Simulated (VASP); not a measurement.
Here is the system:

```yaml
crystal:
  lattice:
    - [0.00000, 3.20350, 3.20350]
    - [3.20350, 0.00000, 3.20350]
    - [3.20350, 3.20350, 0.00000]
  atoms:
    - { symbol: Mg, position: [0.25000, 0.25000, 0.25000] }
    - { symbol: Mg, position: [0.75000, 0.75000, 0.75000] }
    - { symbol: Ge, position: [0.96878, 0.03122, 0.96878] }
```

Calculation: PBE GGA, VASP's PBE PAW potentials (set 64) (plane waves; VASP). Settings: 480 eV cut-off, 6×6×6 Γ-centred mesh, Gaussian smearing of 0.050 eV, potentials Mg Ge_d.

Q: Give the force on each atom (eV/Å).

A: 
| atom | Fx | Fy | Fz |
|---|---|---|---|
| Mg1 | 0.000 | -0.466 | 0.000 |
| Mg2 | 0.000 | -0.466 | 0.000 |
| Ge3 | 0.000 | 0.932 | 0.000 |

Q: Give the stress tensor in GPa (positive for a compressed cell).

A: 
```
0.95  0.00  0.00
0.00  0.44  0.00
0.00  0.00  0.95
```
The pressure is its mean diagonal, 0.78 GPa.

The compound is Mg2Ge in the antifluorite structure. This cell was strained or had an atom moved on purpose.
